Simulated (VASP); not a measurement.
Crystal: AgAu.

```xyz
4
Lattice="0.0000 2.8337 2.8337 2.8337 0.0000 2.8337 2.8337 2.8337 0.0000" Properties=species:S:1:pos:R:3 pbc="T T T"
Ag    2.8337    2.8337    2.8337
Ag    4.2506    4.2506    4.2506
Au    0.0000    0.0000    0.0000
Au    1.4169    1.4169    1.4169
```

The cell was built by a generator and needn't be a form met in nature.

| Property | Result |
| --- | --- |
| Program | VASP 6.6.1 |
| Task | relaxation of cell and atoms |
| Functional | LDA |
| Potentials or basis | VASP PAW LDA potentials, release 64 (Ag, Au) |
| Cutoff | 600 eV |
| k mesh | 8 × 8 × 8 |
| Occupations | methfessel-paxton, width 0.2 eV |
| Spin | no spin polarisation |

At the start: pressure 163.2 GPa; volume 11.38 Å³/atom.

Problem. Where does the relaxation end?

Solution. Over 11 steps the energy falls by 1730.3 meV/atom and the volume is 16.42 Å³/atom (+44.3 %); space group Fd-3m (No. 227, to 0.05 Å).

The path:
```csv
step,energy change (eV),largest force (eV/Å),pressure (GPa),volume (Å³)
1,0.0000,0.0000,163.22,45.51
2,3.0981,0.0000,-9.79,172.49
3,0.8774,0.0000,-13.10,140.35
4,-1.4769,0.0000,-17.78,115.79
5,-6.3990,0.0000,-14.97,75.27
6,-6.5166,0.0000,22.32,59.15
7,-6.8965,0.0000,-4.14,67.52
8,-6.9211,0.0000,0.38,65.51
9,-6.9206,0.0000,-0.72,65.96
10,-6.9206,0.0000,0.74,65.36
11,-6.9212,0.0000,-0.01,65.66
```

Final structure:
```xyz
4
Lattice="0.0000 3.2021 3.2021 3.2021 0.0000 3.2021 3.2021 3.2021 0.0000" Properties=species:S:1:pos:R:3 pbc="T T T"
Ag    3.2021    3.2021    3.2021
Ag    4.8031    4.8031    4.8031
Au    0.0000    0.0000    0.0000
Au    1.6010    1.6010    1.6010
```

Caveat: the volume moved by over 15 % at a fixed basis, so the end points are rough.

The LDA cell relaxation behind this (4 atoms in its input) needed 2.2 min of wall time on one MPI rank of Intel Xeon 6975P-C (Granite Rapids). Launch command: `mpirun -np 1 vasp_std > vasp.out`. The host was shared, so the time is rough.
